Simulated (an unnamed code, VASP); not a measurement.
# In7As6H28W (InAs wire along [110], 2 atoms a period, H-terminated) in two plane-wave programs, part 2 of 2

Aim: how closely do two programs agree when they are given the same cell, functional and k mesh? Of the first pair: The structure shown is the start of the unnamed-code relaxation below; VASP solves that cell, so the two are compared at the walk's first step.

VASP 6.6.1 and the unnamed code.

So far: Starting point; the unnamed code: relaxation, PBE.

### Step 3. VASP: single point, PBE, start cell, pair 1

Level of this step: PBE, spin-polarised from a ferromagnetic start; plane waves and PAW (H, In_d, As, W) (VASP).

The same cell, functional, mesh and smearing now go to VASP, with its own data sets.

Lines of VASP's logs that name or quote its potential files are left out.

INCAR reads:

```
SYSTEM = In7As6H28W
PREC = Accurate
ENCUT = 520
EDIFF = 1E-06
NELM = 200
ISMEAR = -1
SIGMA = 0.1
LREAL = Auto
ALGO = Normal
GGA = PE
NBANDS = 112
ISPIN = 2
MAGMOM = 0 -0 -0 0 0 -0 -0 0 0 -0 -0 0 0 -0.02 -0.02 0 0 -0 -0 0 0 -0 -0 0 0 -0 -0 0 0 0 0 0.01 0.01 0 0 0 0 0 0 0 0 0.76
LASPH = .TRUE.
LMAXMIX = 4
LORBIT = 11
LWAVE = .FALSE.
LCHARG = .FALSE.
ISIF = 2
GGA_COMPAT = .FALSE.
NCORE = 2
```

POSCAR reads:

```
In7As6H28W
1.0
   10.2700000000      0.0000000000      0.0000000000
    0.0000000000      9.7070000000      0.0000000000
    0.0000000000      0.0000000000     31.7150433963
H In As W
28 7 6 1
Direct
    0.3477685492      0.6607727413      0.0000000095
    0.6648737098      0.3829706397      0.0714285796
    0.6648737098      0.6170013392      0.0714285796
    0.3477685492      0.3391992377      0.0000000095
    0.3477685492      0.6607727413      0.1428571433
    0.6648737098      0.3829706397      0.2142857228
    0.6648737098      0.6170013392      0.2142857228
    0.3477685492      0.3391992377      0.1428571433
    0.3477685492      0.6607727413      0.2857143024
    0.6648737098      0.3829706397      0.3571428661
    0.6648737098      0.6170013392      0.3571428661
    0.3477685492      0.3391992377      0.2857143024
    0.3477685492      0.6607727413      0.4285714300
    0.6648737098      0.3829706397      0.5000000095
    0.6648737098      0.6170013392      0.5000000095
    0.3477685492      0.3391992377      0.4285714300
    0.3477685492      0.6607727413      0.5714285890
    0.6648737098      0.3829706397      0.6428571528
    0.6648737098      0.6170013392      0.6428571528
    0.3477685492      0.3391992377      0.5714285890
    0.3477685492      0.6607727413      0.7142857167
    0.6648737098      0.3829706397      0.7857142962
    0.6648737098      0.6170013392      0.7857142962
    0.3477685492      0.3391992377      0.7142857167
    0.3477685492      0.6607727413      0.8571428756
    0.6648737098      0.3829706397      0.9285714394
    0.6648737098      0.6170013392      0.9285714394
    0.3477685492      0.3391992377      0.8571428756
    0.4207520935      0.4999859895      0.0000000095
    0.4207520935      0.4999859895      0.1428571433
    0.4207520935      0.4999859895      0.2857143024
    0.4207520935      0.4999859895      0.4285714300
    0.4207520935      0.4999859895      0.5714285890
    0.4207520935      0.4999859895      0.7142857167
    0.4207520935      0.4999859895      0.8571428756
    0.5669155794      0.4999859895      0.0714285796
    0.5669155794      0.4999859895      0.2142857228
    0.5669155794      0.4999859895      0.3571428661
    0.5669155794      0.4999859895      0.6428571528
    0.5669155794      0.4999859895      0.7857142962
    0.5669155794      0.4999859895      0.9285714394
    0.5669155794      0.5514952096      0.5000000095
```

KPOINTS reads:

```
Automatic mesh
0
Gamma
1 1 1
0 0 0
```

Potentials, in the order of the species: H, In_d, As and W (PBE family, release 64).

On the command line:

```sh
> mpirun -np 8 vasp_gam
```

Numbers of over 12 decimals in the logs are rounded to 6 here.

What it wrote:

```text
[banner, memory and clock lines left out]
running    8 mpi-ranks, on    1 nodes
[...]
LDA part: xc-table for (Slater+PW92), standard interpolation
 POSCAR, INCAR and KPOINTS ok, starting setup
[...]
entering main loop
       N       E                     dE             d eps       ncg     rms          rms(c)
DAV:   1     0.120226293643E+04    0.12023E+04   -0.56769E+04   528   0.103E+03
DAV:   2     0.238583299737E+02   -0.11784E+04   -0.11504E+04   600   0.241E+02
DAV:   3    -0.136118906533E+03   -0.15998E+03   -0.15804E+03   592   0.114E+02
DAV:   4    -0.144427223381E+03   -0.83083E+01   -0.82254E+01   536   0.312E+01
[...]
DAV:  36    -0.134949100158E+03   -0.58986E-05   -0.37824E-07   376   0.857E-04    0.290E-04
DAV:  37    -0.134949101550E+03   -0.13926E-05   -0.91418E-08   392   0.525E-04    0.177E-04
DAV:  38    -0.134949101957E+03   -0.40656E-06   -0.33848E-08   360   0.413E-04
   1 F= -.13494910E+03 E0= -.13487789E+03  d E =-.142418E+00  mag=     1.9357
```

Parts of OUTCAR (step 3):

```text
  Total       18.6930918      5.9345757      1.8542198     13.0915249      0.0000000      0.0000000
  in kB        9.4726380      3.0073188      0.9396173      6.6340698      0.0000000      0.0000000
  external PRESSURE =       4.4731914 kB  Pullay stress =       0.0000000 kB

 POSITION                                       TOTAL-FORCE (eV/Angst)
 -----------------------------------------------------------------------------------
      3.57158      6.41412      0.00000         0.007491     -0.007388     -0.000000
      6.82825      3.71750      2.26536         0.057175     -0.060386      0.000112
      6.82825      5.98923      2.26536         0.057176      0.060588      0.000095
      3.57158      3.29261      0.00000         0.007496      0.007608     -0.000000
      3.57158      6.41412      4.53072         0.007347     -0.007249      0.000264
      6.82825      3.71750      6.79608         0.056973     -0.060322     -0.000955
      6.82825      5.98923      6.79608         0.056953      0.060547     -0.000869
      3.57158      3.29261      4.53072         0.007359      0.007476      0.000266
      3.57158      6.41412      9.06144         0.009018     -0.005964      0.004952
      6.82825      3.71750     11.32680         0.040349     -0.057621      0.027301
      6.82825      5.98923     11.32680         0.048478      0.061567      0.006055
      3.57158      3.29261      9.06144         0.008941      0.006667      0.004583
      3.57158      6.41412     13.59216        -0.199942      0.266345     -0.039487
      6.82825      3.71750     15.85752        -0.936647      1.757666     -0.000000
[...]
-----------------------------------------------------------------------------------
    total drift:                               -0.008473     -0.004381     -0.001848

  FREE ENERGIE OF THE ION-ELECTRON SYSTEM (eV)
  ---------------------------------------------------
  free  energy   TOTEN  =      -134.9491019568 eV

  energy  without entropy=     -134.8066835543  energy(sigma->0) =     -134.87789276

 magnetization (x)
# of ion       s       p       d       tot
------------------------------------------
    1       -0.000  -0.000   0.000  -0.000
    2        0.000  -0.000   0.000   0.000
    3        0.000  -0.000   0.000   0.000
    4       -0.000  -0.000   0.000  -0.000
    5       -0.000  -0.000   0.000  -0.000
    6        0.000  -0.000   0.000   0.000
    7        0.000  -0.000   0.000   0.000
    8       -0.000  -0.000   0.000  -0.000
    9       -0.000  -0.000   0.000  -0.000
   10        0.000  -0.000   0.000   0.000
   11        0.000  -0.000   0.000   0.000
   12       -0.000  -0.000   0.000  -0.000
   13        0.005  -0.000   0.000   0.005
[...]
--------------------------------------------------
tot         -0.006   0.040   1.698   1.731

[... 3 further parts left out ...]
[key lines of the parts left out:]
E-fermi :  -3.5301
```

The gap is under twice the smearing width, so the edge states are partly filled and the run can't tell a small gap from a semimetal.

### Step 4. Differences

Known differences besides the potentials themselves: VASP starts from the moments at which the unnamed code ended; the data sets hold 223 valence electrons in the unnamed code (on its default PAW (the set named soft_2) files) and 155 in VASP; the cutoff is 350 eV in the unnamed code and 520 eV in VASP (PREC = Accurate, projectors in real space); the unnamed code's log warns that its cutoff lies below the recommended one. Total energies have different zeros and are not compared.

Forces on 8 of the 42 atoms, those with the largest forces and the largest differences (eV/Å; atoms numbered as in POSCAR):

| atom | unnamed code x, y, z | VASP x, y, z |
| --- | --- | --- |
| H13 | -0.204, 0.274, -0.035 | -0.200, 0.266, -0.039 |
| H14 | -0.941, 1.764, 0.000 | -0.937, 1.758, 0.000 |
| H15 | 18.874, 12.085, 0.000 | 18.609, 11.931, 0.000 |
| H17 | -0.204, 0.274, 0.035 | -0.200, 0.266, 0.039 |
| In32 | 0.123, -0.193, -0.407 | 0.142, -0.208, -0.377 |
| In33 | 0.123, -0.193, 0.407 | 0.142, -0.208, 0.377 |
| As40 | -0.013, 0.000, 0.004 | -0.108, 0.000, 0.000 |
| W42 | -17.558, -14.073, 0.000 | -17.304, -13.909, 0.000 |

The forces differ by 49 meV/Å r.m.s., which is 1.8 % of the r.m.s. force of 2.798 eV/Å (both taken over all components). Moments aren't recorded for both runs of this pair, so they may hold unlike magnetic states.

### Step 5. The unnamed code: relaxation, PBE

This run makes the geometry at which the two programs are then compared.

The structure compared here is the end of the unnamed-code relaxation.

This is the run of step 2 again, met here at its other cell.

### Step 6. VASP: single point, PBE, relaxed atoms in a fixed cell, pair 2

The same cell, functional, mesh and smearing now go to VASP, with its own data sets.

INCAR is that of step 3.

POSCAR reads:

```
In7As6H28W
1.0
   10.2700000000      0.0000000000      0.0000000000
    0.0000000000      9.7070000000      0.0000000000
    0.0000000000      0.0000000000     31.7150433963
H In As W
28 7 6 1
Direct
    0.3477685560      0.6607727660      0.0000000000
    0.6648737170      0.3829706020      0.0714285710
    0.6648737170      0.6170013590      0.0714285710
    0.3477685560      0.3391991950      0.0000000000
    0.3477685560      0.6607727660      0.1428571430
    0.6648737170      0.3829706020      0.2142857140
    0.6648737170      0.6170013590      0.2142857140
    0.3477685560      0.3391991950      0.1428571430
    0.3520027199      0.6616291045      0.2872728732
    0.6547806237      0.3862175685      0.3644053677
    0.6539537216      0.6186126389      0.3640616131
    0.3537579181      0.3376722147      0.2877755533
    0.3545583878      0.6635777037      0.4430723507
    0.7325057356      0.3549828812      0.5005686112
    0.7296805527      0.6559904423      0.5007609854
    0.3562043917      0.3401484694      0.4433861886
    0.3544243142      0.6630116924      0.5583982384
    0.6515358240      0.3849397646      0.6379296529
    0.6511531604      0.6171325257      0.6382275455
    0.3560279888      0.3394346857      0.5578664334
    0.3477685560      0.6607727660      0.7142857140
    0.6648737170      0.3829706020      0.7857142860
    0.6648737170      0.6170013590      0.7857142860
    0.3477685560      0.3391991950      0.7142857140
    0.3477685560      0.6607727660      0.8571428570
    0.6648737170      0.3829706020      0.9285714290
    0.6648737170      0.6170013590      0.9285714290
    0.3477685560      0.3391991950      0.8571428570
    0.4207520930      0.4999859810      0.0000000000
    0.4207520930      0.4999859810      0.1428571430
    0.4238445110      0.5000877044      0.2881491446
    0.4279029150      0.5022720171      0.4418836658
    0.4274870972      0.5015890296      0.5600254014
    0.4207520930      0.4999859810      0.7142857140
    0.4207520930      0.4999859810      0.8571428570
    0.5669156260      0.4999859810      0.0714285710
    0.5669156260      0.4999859810      0.2142857140
    0.5549984212      0.5020205771      0.3645001400
    0.5518916386      0.5008518020      0.6377459906
    0.5669156260      0.4999859810      0.7857142860
    0.5669156260      0.4999859810      0.9285714290
    0.6458176067      0.5045787135      0.5008867559
```

KPOINTS is that of step 3.

On the command line:

```sh
> mpirun -np 8 vasp_gam
```

What it wrote:

```text
[... set-up lines as in an earlier step ...]
 entering main loop
       N       E                     dE             d eps       ncg     rms          rms(c)
DAV:   1     0.118830998176E+04    0.11883E+04   -0.56712E+04   528   0.103E+03
DAV:   2     0.152815784954E+02   -0.11730E+04   -0.11482E+04   592   0.241E+02
DAV:   3    -0.140908719086E+03   -0.15619E+03   -0.15478E+03   592   0.114E+02
DAV:   4    -0.149213251799E+03   -0.83045E+01   -0.81408E+01   560   0.309E+01
[...]
DAV:  34    -0.139629997218E+03   -0.65046E-05   -0.38605E-07   384   0.857E-04    0.228E-04
DAV:  35    -0.139629998957E+03   -0.17386E-05   -0.98932E-08   416   0.512E-04    0.152E-04
DAV:  36    -0.139629999565E+03   -0.60847E-06   -0.32385E-08   368   0.347E-04
   1 F= -.13963000E+03 E0= -.13961372E+03  d E =-.325672E-01  mag=     2.9444
```

Hardware: 8 MPI ranks of AMD EPYC 9R45 (Zen 5), shared host.

From OUTCAR (step 6):

```text
  Total        0.3002309      0.5610296     -3.5769069     -0.0105268      0.0063907      0.1706658
  in kB        0.1521406      0.2842992     -1.8125811     -0.0053344      0.0032385      0.0864841
  external PRESSURE =      -0.4587138 kB  Pullay stress =       0.0000000 kB

 POSITION                                       TOTAL-FORCE (eV/Angst)
 -----------------------------------------------------------------------------------
      3.57158      6.41412      0.00000         0.008376     -0.007659     -0.002543
      6.82825      3.71750      2.26536         0.056831     -0.060227     -0.001724
      6.82825      5.98923      2.26536         0.056810      0.060577     -0.001699
      3.57158      3.29261      0.00000         0.008378      0.008026     -0.002541
      3.57158      6.41412      4.53072         0.009900     -0.007543     -0.002716
      6.82825      3.71750      6.79608         0.075406     -0.061370     -0.026362
      6.82825      5.98923      6.79608         0.075250      0.061961     -0.027523
      3.57158      3.29261      4.53072         0.009824      0.007725     -0.002568
      3.61507      6.42243      9.11087         0.012147     -0.022413      0.000643
      6.72460      3.74901     11.55713         0.052297     -0.048955     -0.003872
      6.71610      6.00487     11.54623         0.051100      0.049754     -0.003341
      3.63309      3.27778      9.12681         0.011716      0.022611     -0.000213
      3.64131      6.44135     14.05206         0.013522     -0.005207     -0.008693
      7.52283      3.44582     15.87556         0.012837     -0.020158      0.000639
[...]
-----------------------------------------------------------------------------------
    total drift:                               -0.001018     -0.007599      0.017644

  FREE ENERGIE OF THE ION-ELECTRON SYSTEM (eV)
  ---------------------------------------------------
  free  energy   TOTEN  =      -139.6299995653 eV

  energy  without entropy=     -139.5974323701  energy(sigma->0) =     -139.61371597

 magnetization (x)
# of ion       s       p       d       tot
------------------------------------------
    1        0.000   0.000   0.000   0.000
    2       -0.000   0.000   0.000  -0.000
    3       -0.000   0.000   0.000  -0.000
    4        0.000   0.000   0.000   0.000
    5        0.000   0.000   0.000   0.000
    6       -0.000   0.000   0.000  -0.000
    7       -0.000   0.000   0.000  -0.000
    8        0.000   0.000   0.000   0.000
    9        0.001   0.000   0.000   0.001
   10       -0.000   0.000   0.000  -0.000
   11       -0.000   0.000   0.000  -0.000
   12        0.001   0.000   0.000   0.001
   13        0.003  -0.000   0.000   0.003
[...]
--------------------------------------------------
tot          0.021   0.085   2.411   2.517

[... 2 parts as in an earlier step ...]

[... 1 further part left out ...]
[key lines of the parts left out:]
E-fermi :  -3.6651
```

### Step 7. Side by side

What differs besides the data sets and the points named for the pairs above, as far as they apply: the data sets hold 223 valence electrons in the unnamed code (on its default PAW (the set named soft_2) files) and 155 in VASP; site moments are counted in spheres of each program's own size. Total energies have different zeros and are not compared.

The two programs side by side:

| quantity | unnamed code | VASP | difference |
| --- | --- | --- | --- |
| total moment (μB) | 2.95 | 2.94 | 0.00 |
| moment on W42 (μB) | 0.76 | 2.46 | -1.70 |

Forces on 7 of the 42 atoms, those with the largest forces and the largest differences (eV/Å; atoms numbered as in POSCAR):

| atom | unnamed code x, y, z | VASP x, y, z |
| --- | --- | --- |
| H6 | 0.029, -0.012, -0.026 | 0.075, -0.061, -0.026 |
| H7 | 0.029, 0.012, -0.027 | 0.075, 0.062, -0.028 |
| In34 | -0.051, 0.002, -0.198 | -0.100, 0.003, -0.188 |
| As36 | -0.010, 0.000, 0.001 | -0.103, 0.000, 0.002 |
| As37 | -0.068, 0.001, 0.254 | -0.163, 0.001, 0.258 |
| As40 | 0.028, 0.000, -0.068 | -0.066, 0.000, -0.073 |
| As41 | -0.010, 0.000, -0.007 | -0.104, 0.000, -0.009 |

The forces differ by 31 meV/Å r.m.s., which is 64.7 % of the r.m.s. force of 0.048 eV/Å (both taken over all components). The total moments and the pattern agree; the site moments differ because the programs count them in spheres of different size.

### Step 8. What came out

| Item | Value |
| --- | --- |
| r.m.s. force difference (single point, PBE, start cell, pair 1) | 1.8 % of the r.m.s. force |
| r.m.s. force difference (single point, PBE, relaxed atoms in a fixed cell, pair 2) | 31 meV/Å |

The r.m.s. force difference is 31 meV/Å (single point, PBE, relaxed atoms in a fixed cell, pair 2), beyond the 12 meV/Å picked in this series as the mark of a large difference. The data sets hold unlike numbers of valence electrons (223 in the unnamed code and 155 in VASP), so part of the differences may come from the potentials. What causes the difference of the single point, PBE, relaxed atoms in a fixed cell, pair 2 pair stays open here; the unnamed code's own log doubts the convergence of this run. Such differences can come from data sets, numerical settings and the points named under the comparisons, not from the functional's error against experiment.

[Lines on the potential files, build, host, timing and source positions are cut from VASP's logs without a mark.]

[Logs are printed without paths, hosts, clocks, repeated set-up lines and the standing remarks that a program may print on its own settings, such as how far it seeks lower states.]

[Hosts, paths, dates, database ids (printed as entryN), source tags and the programs' standing remarks are cut or masked in the printed files.]

[VASP runs that did not converge can be left out without a line of their own.]
